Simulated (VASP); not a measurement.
# CsKLiScI6 (F-43m) in VASP: settings compared

CsKLiScI6 is run at these levels: PBEsol, HSE06; tasks: single point.

All numbers are computed with VASP 6.6.1; they aren't measurements. Logs are shortened: lines on timing, memory, paths and dates and some standing lists are left out, and cuts for length are marked.

## (1) The cell of the first run

It takes space group F-43m (No. 216, cubic). Conventional cell: a = 11.262 Å, b = 11.262 Å, c = 11.262 Å, α = 90.00°, β = 90.00°, γ = 90.00°. K (site symmetry -43m) has 12 I at 3.98 Å and 4 Li at 4.88 Å and 4 Sc at 4.88 Å within 5.2 Å. Cs (site symmetry -43m) has 12 I at 3.98 Å and 4 Li at 4.88 Å and 4 Sc at 4.88 Å within 5.2 Å. Li (site symmetry -43m) has 6 I at 2.81 Å within 3.7 Å. Sc (site symmetry -43m) has 6 I at 2.82 Å within 3.7 Å. I (site symmetry 2mm) has 1 Li at 2.81 Å and 1 Sc at 2.82 Å within 3.7 Å.

## (2) Single point, PBEsol

Input file INCAR:

```
ALGO = Normal
EDIFF = 1E-7
ENCUT = 520
GGA = PS
ISIF = 2
ISMEAR = 0
LASPH = True
LCHARG = True
LELF = True
LREAL = False
LUSENCCL = False
LVHAR = True
LWAVE = False
NBANDS = 48
NELM = 60
PREC = Accurate
SIGMA = 0.01
```

Input file KPOINTS:

```
k-points
0
Gamma
  2 2 2
```

Input file POSCAR:

```
CsKLiScI6
1.0
    0.0000000000      5.6308554149      5.6308554149
    5.6308554149      0.0000000000      5.6308554149
    5.6308554149      5.6308554149      0.0000000000
K Cs Li Sc I
1 1 1 1 6
Direct
    0.7500000000      0.7500000000      0.7500000000
    0.2500000000      0.2500000000      0.2500000000
    0.0000000000      0.0000000000      0.0000000000
    0.5000000000      0.5000000000      0.5000000000
    0.2499383951      0.7500616049      0.7500616049
    0.2499383951      0.2499383951      0.7500616049
    0.7500616049      0.7500616049      0.2499383951
    0.7500616049      0.2499383951      0.2499383951
    0.2499383951      0.7500616049      0.2499383951
    0.7500616049      0.2499383951      0.7500616049
```

Potentials or basis: VASP PAW PBE potentials, release 64 (K_sv, Cs_sv, Li_sv, Sc_sv, I).

Started as:

```console
$ cat potpaw_PBE.64/K_sv/POTCAR potpaw_PBE.64/Cs_sv/POTCAR potpaw_PBE.64/Li_sv/POTCAR potpaw_PBE.64/Sc_sv/POTCAR potpaw_PBE.64/I/POTCAR > POTCAR
$ mpirun -np 1 vasp_std > vasp.out
```

OUTCAR:

```text
EDIFF = 1E-7
   ENCUT = 520
   GGA = PS
   ISIF = 2
   ISMEAR = 0
   LASPH = True
   LREAL = False
   NELM = 60
   PREC = Accurate

 ion  position               nearest neighbor table
   1  0.750  0.750  0.750-
   2  0.250  0.250  0.250-
   3  0.000  0.000  0.000-   5 2.81   6 2.81   7 2.81   8 2.81   9 2.81  10 2.81
   4  0.500  0.500  0.500-   5 2.82   6 2.82   7 2.82   8 2.82   9 2.82  10 2.82
   5  0.250  0.750  0.750-   3 2.81   4 2.82
   6  0.250  0.250  0.750-   3 2.81   4 2.82
   7  0.750  0.750  0.250-   3 2.81   4 2.82
   8  0.750  0.250  0.250-   3 2.81   4 2.82
   9  0.250  0.750  0.250-   3 2.81   4 2.82
  10  0.750  0.250  0.750-   3 2.81   4 2.82

  LATTYP: Found a face centered cubic cell.
 ALAT       =    11.2617108298

  Lattice vectors:

 A1 = (   0.0000000000,   5.6308554149,   5.6308554149)
 A2 = (   5.6308554149,   0.0000000000,   5.6308554149)
 A3 = (   5.6308554149,   5.6308554149,   0.0000000000)

Analysis of symmetry for initial positions (statically):
=====================================================================
 Subroutine PRICEL returns:
 Original cell was already a primitive cell.

 Routine SETGRP: Setting up the symmetry group for a
 face centered cubic supercell.

 Subroutine GETGRP returns: Found 24 space group operations
 (whereof 24 operations were pure point group operations)
 out of a pool of 48 trial point group operations.

The static configuration has the point symmetry T_d .

Analysis of symmetry for dynamics (positions and initial velocities):
=====================================================================
 Subroutine PRICEL returns:
 Original cell was already a primitive cell.

 Routine SETGRP: Setting up the symmetry group for a
 face centered cubic supercell.

 Subroutine GETGRP returns: Found 24 space group operations
 (whereof 24 operations were pure point group operations)
 out of a pool of 48 trial point group operations.

The dynamic configuration has the point symmetry T_d .

 Subroutine INISYM returns: Found 24 space group operations
 (whereof 24 operations are pure point group operations),
 and found     1 'primitive' translations

----------------------------------------------------------------------------------------

                                     Primitive cell

  volume of cell :     357.0698

  direct lattice vectors                    reciprocal lattice vectors
     0.000000000  5.630855415  5.630855415    -0.088796455  0.088796455  0.088796455
     5.630855415  0.000000000  5.630855415     0.088796455 -0.088796455  0.088796455
     5.630855415  5.630855415  0.000000000     0.088796455  0.088796455 -0.088796455

  length of vectors
     7.963232096  7.963232096  7.963232096     0.153799972  0.153799972  0.153799972

  position of ions in fractional coordinates (direct lattice)
     0.750000000  0.750000000  0.750000000
     0.250000000  0.250000000  0.250000000
     0.000000000  0.000000000  0.000000000
     0.500000000  0.500000000  0.500000000
     0.249938395  0.750061605  0.750061605
     0.249938395  0.249938395  0.750061605
     0.750061605  0.750061605  0.249938395
     0.750061605  0.249938395  0.249938395
     0.249938395  0.750061605  0.249938395
     0.750061605  0.249938395  0.750061605

  ion indices of the primitive-cell ions
   primitive index   ion index
                 1           1
                 2           2
                 3           3
                 4           4
                 5           5
                 6           6
                 7           7
                 8           8
                 9           9
                10          10

----------------------------------------------------------------------------------------

 KPOINTS: k-points

Automatic generation of k-mesh.
 Grid dimensions read from file:
 generate k-points for:    2    2    2

 Generating k-lattice:

  Cartesian coordinates                     Fractional coordinates (reciprocal lattice)
    -0.044398228  0.044398228  0.044398228     0.500000000  0.000000000  0.000000000
     0.044398228 -0.044398228  0.044398228     0.000000000  0.500000000  0.000000000
     0.044398228  0.044398228 -0.044398228     0.000000000  0.000000000  0.500000000

  Length of vectors
     0.076899986  0.076899986  0.076899986

  Shift w.r.t. Gamma in fractional coordinates (k-lattice)
     0.000000000  0.000000000  0.000000000

 Subroutine IBZKPT returns following result:
 ===========================================

 Found      3 irreducible k-points:

 Following reciprocal coordinates:
            Coordinates               Weight
  0.000000  0.000000  0.000000      1.000000
  0.500000  0.000000  0.000000      4.000000
  0.500000  0.500000  0.000000      3.000000
   k-points           NKPTS =      3   k-points in BZ     NKDIM =      3   number of bands    NBANDS=     48
   number of dos      NEDOS =    301   number of ions     NIONS =     10
   total plane-waves  NPLWV = 216000
   dimension x,y,z NGX =    60 NGY =   60 NGZ =   60
   dimension x,y,z NGXF=   120 NGYF=  120 NGZF=  120
   ions per type =               1   1   1   1   6
   NGX,Y,Z   is equivalent  to a cutoff of  12.53, 12.53, 12.53 a.u.
   NGXF,Y,Z  is equivalent  to a cutoff of  25.05, 25.05, 25.05 a.u.
 SYSTEM =  unknown system
   PREC   = accura    normal or accurate (medium, high low for compatibility)
   ISTART =      0    job   : 0-new  1-cont  2-samecut
   ICHARG =      2    charge: 1-file 2-atom 10-const
   ISPIN  =      1    spin polarized calculation?
   LNONCOLLINEAR =      F non collinear calculations
   LSORBIT =      F    spin-orbit coupling
   LASPH  =      T    aspherical Exc in radial PAW
   ENCUT  =  520.0 eV  38.22 Ry    6.18 a.u.  14.81 14.81 14.81*2*pi/ulx,y,z
   NELM   =     60;   NELMIN=  2; NELMDL= -5     # of ELM steps
   EDIFF  = 0.1E-06   stopping-criterion for ELM
   LREAL  =      F    real-space projection
   EDIFFG = 0.1E-05   stopping-criterion for IOM
   NSW    =      0    number of steps for IOM
   IBRION =     -1    ionic relax: 0-MD 1-quasi-New 2-CG
   NFREE  =      0    steps in history (QN), initial steepest desc. (CG)
   ISIF   =      2    stress and relaxation
   ISYM   =      2    0-nonsym 1-usesym 2-fastsym
   POTIM  = 0.5000    time-step for ionic-motion
   TEBEG  =    0.0;   TEEND  =   0.0 temperature during run
   PSTRESS=    0.0 pullay stress
   NELECT =      74.0000    total number of electrons
   NUPDOWN=      -1.0000    fix difference up-down
   EMIN   =  10.00;   EMAX   =-10.00  energy-range for DOS
   EFERMI =   0.00;   METHOD = LEGACY
   ISMEAR =     0;   SIGMA  =   0.01  broadening in eV -4-tet -1-fermi 0-gaus
   EFERMI_NEDOS =   21; number of points for ismear=-14 and -15
   IALGO  =     38    algorithm
   IMIX   =      4    mixing-type and parameters
     AMIX     =   0.40;   BMIX     =  1.00
     AMIX_MAG =   1.60;   BMIX_MAG =  1.00
  volume/ion in A,a.u.               =      35.71       240.96
  Fermi-wavevector in a.u.,A,eV,Ry     =   0.968801  1.830768 12.770081  0.938574
  Thomas-Fermi vector in A             =   2.098800
   LORBIT       =      0    0 simple, 1 ext, 2 COOP (PROOUT), +10 PAW based schemes
   GGA     = PS    functional components
   LHFCALC =     F    Hartree Fock is set to
   AEXX    =    0.0000 exact exchange contribution
   IVDW    =     0    specifies the selected vdW correction
   LEPSILON=     F    determine dielectric tensor
   LRPA    =     F    only Hartree local field effects (RPA)
 non-spin polarized calculation
 Gauss-broadening in eV      SIGMA  =   0.01
  energy-cutoff  :      520.00
  volume of cell :      357.07
 maximum number of plane-waves:      9640
 NGX is ok and might be reduce to    60
   NGX = 29   NGY = 29   NGZ = 29

 number of electron      74.0000011 magnetization

 Free energy of the ion-electron system (eV)
  ---------------------------------------------------
  ext. energy  EPLUGINS =         0.00000000
  ---------------------------------------------------
  free energy    TOTEN  =       -34.18050253 eV

  energy without entropy =      -34.18050253  energy(sigma->0) =      -34.18050253

 E-fermi :   2.4707     XC(G=0):  -8.4085

 val. band max:        2.3608252297   @ k =   0.0000   0.0000   0.0000
 cond. band min:       4.3077979336   @ k =   0.0000   0.0000   0.0000
 fundamental gap:      1.9469727039
 Fermi energy:         2.4706918776

 k-point     1 :       0.0000    0.0000    0.0000
  band No.  band energies     occupation
      1     -47.0522      2.00000
      2     -42.7112      2.00000
      3     -27.2749      2.00000
      4     -25.7679      2.00000
      5     -25.7679      2.00000
      6     -25.7679      2.00000
[... 40 lines left out ...]
     47       6.7716      0.00000
     48       7.1916      0.00000

 k-point     2 :       0.5000    0.0000    0.0000
  band No.  band energies     occupation
      1     -47.0522      2.00000
      2     -42.7112      2.00000
      3     -27.2749      2.00000
      4     -25.7679      2.00000
      5     -25.7679      2.00000
      6     -25.7679      2.00000
[... 40 lines left out ...]
     47       7.6571      0.00000
     48       7.7072      0.00000

 k-point     3 :       0.5000    0.5000    0.0000
  band No.  band energies     occupation
      1     -47.0522      2.00000
      2     -42.7112      2.00000
      3     -27.2749      2.00000
      4     -25.7679      2.00000
      5     -25.7679      2.00000
      6     -25.7679      2.00000
[... 40 lines left out ...]
     47       8.3322      0.00000
     48       8.3322      0.00000

------------------------ aborting loop because EDIFF is reached ----------------------------------------

  FORCE on cell =-STRESS in cart. coord.  units (eV):
  Direction    XX          YY          ZZ          XY          YZ          ZX
  --------------------------------------------------------------------------------------
  -------------------------------------------------------------------------------------
  Total        3.7932599      3.7932599      3.7932599     -0.0000000      0.0000000      0.0000000
  in kB       17.0204115     17.0204115     17.0204115     -0.0000000      0.0000000      0.0000000
  external PRESSURE =      17.0204115 kB  Pullay stress =       0.0000000 kB

 VOLUME and BASIS-vectors are now :
 -----------------------------------------------------------------------------
  energy-cutoff  :      520.00
  volume of cell :      357.07
      direct lattice vectors                 reciprocal lattice vectors
     0.000000000  5.630855415  5.630855415    -0.088796455  0.088796455  0.088796455
     5.630855415  0.000000000  5.630855415     0.088796455 -0.088796455  0.088796455
     5.630855415  5.630855415  0.000000000     0.088796455  0.088796455 -0.088796455

 POSITION                                       TOTAL-FORCE (eV/Angst)
 -----------------------------------------------------------------------------------
      8.44628      8.44628      8.44628         0.000000     -0.000000      0.000000
      2.81543      2.81543      2.81543         0.000000     -0.000000      0.000000
      0.00000      0.00000      0.00000         0.000000     -0.000000      0.000000
      5.63086      5.63086      5.63086         0.000000     -0.000000      0.000000
      8.44698      5.63086      5.63086        -0.010151     -0.000000      0.000000
      5.63086      5.63086      2.81473         0.000000     -0.000000      0.010151
      5.63086      5.63086      8.44698         0.000000     -0.000000     -0.010151
      2.81473      5.63086      5.63086         0.010151     -0.000000      0.000000
      5.63086      2.81473      5.63086         0.000000      0.010151      0.000000
      5.63086      8.44698      5.63086         0.000000     -0.010151      0.000000
 -----------------------------------------------------------------------------------
    total drift:                               -0.000000     -0.000000     -0.000000

  FREE ENERGIE OF THE ION-ELECTRON SYSTEM (eV)
  ---------------------------------------------------
  free  energy   TOTEN  =       -34.1805025280 eV

  energy  without entropy=      -34.1805025280  energy(sigma->0) =      -34.18050253
```

Wall time 38 s (1 × NVIDIA H100 80GB with 1 thread of AMD EPYC 7R13 (Zen 3), shared host); peak memory 1.4 GiB.

Results:

```
Free energy            : -34.1805 eV
Largest force          : 0.010 eV/Å
Band gap on the k mesh : 1.95 eV
```

Forces on the atoms (eV/Å):
```
K    0.000  0.000  0.000
Cs   0.000  0.000  0.000
Li   0.000  0.000  0.000
Sc   0.000  0.000  0.000
I   -0.010  0.000  0.000
I    0.000  0.000  0.010
I    0.000  0.000 -0.010
I    0.010  0.000  0.000
I    0.000  0.010  0.000
I    0.000 -0.010  0.000
```

Levels at points of the mesh, in eV from the valence-band top:
```tsv
k point	band 34	band 35	band 36	band 37	band 38	band 39	band 40	band 41
(0.00, 0.00, 0.00)	-0.38	0.00	0.00	0.00	1.95	1.95	1.95	3.21
(0.50, 0.00, 0.00)	-0.60	-0.53	-0.39	-0.39	2.10	2.21	2.21	3.31
(0.50, 0.50, 0.00)	-1.38	-0.68	-0.68	-0.04	1.96	2.49	2.49	2.81
```

Caveat: the k points lie up to 0.48 Å⁻¹ apart; the cutoff is under 1.25 times the usual one of these potentials, so pressure, stress and relaxed cells hold a basis-set (Pulay) error; the PAW data sets were made with another functional, which shifts forces and pressure a little; spin-orbit coupling is left out, which moves the levels of the heavy elements. A k mesh can miss the band edges.

(Part 1 of 2 ends here.)
